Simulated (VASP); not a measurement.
Level of theory: PBE GGA with D3 dispersion (Becke-Johnson damping), VASP's PBE PAW potentials (set 64) (plane waves; VASP).

A VASP calculation is set up with these files.

### POSCAR
```
H2
1
   12.0000000000     0.0000000000     0.0000000000
    0.0000000000    12.5000000000     0.0000000000
    0.0000000000     0.0000000000    13.0000000000
H
2
Direct
  0.5000000000   0.5000000000   0.5288597054
  0.5000000000   0.5000000000   0.4711402946
```

INCAR:
```
ALGO  =  Normal
EDIFF  =  1E-6
ENCUT  =  450
GGA  =  PE
ISMEAR  =  0
IVDW  =  12
LASPH  =  .True.
LCHARG  =  .False.
LORBIT  =  11
LREAL  =  Auto
LVHAR  =  .True.
LWAVE  =  .False.
NELM  =  100
NELMIN  =  4
PREC  =  Normal
SIGMA  =  0.05
SYMPREC  =  1E-4
SYSTEM  =  H2
```

**KPOINTS**
```
Automatic mesh
0
Gamma
1 1 1
0 0 0
```

POTCAR, in this order: H (PBE.64 set). Program: vasp_gam. Read from the step before: WAVECAR.

**Question.** What will the output report for the number of irreducible k-points (NKPTS), largest plane-wave count, number of space-group operations, FFT grid (NGX, NGY, NGZ)?

**Answer.** 
The number of irreducible k-points (NKPTS) comes out as 1 and the largest plane-wave count is 21118. The number of space-group operations is 8 and the FFT grid (NGX, NGY, NGZ) is 64 × 70 × 70.

The cell is a molecule in a box.
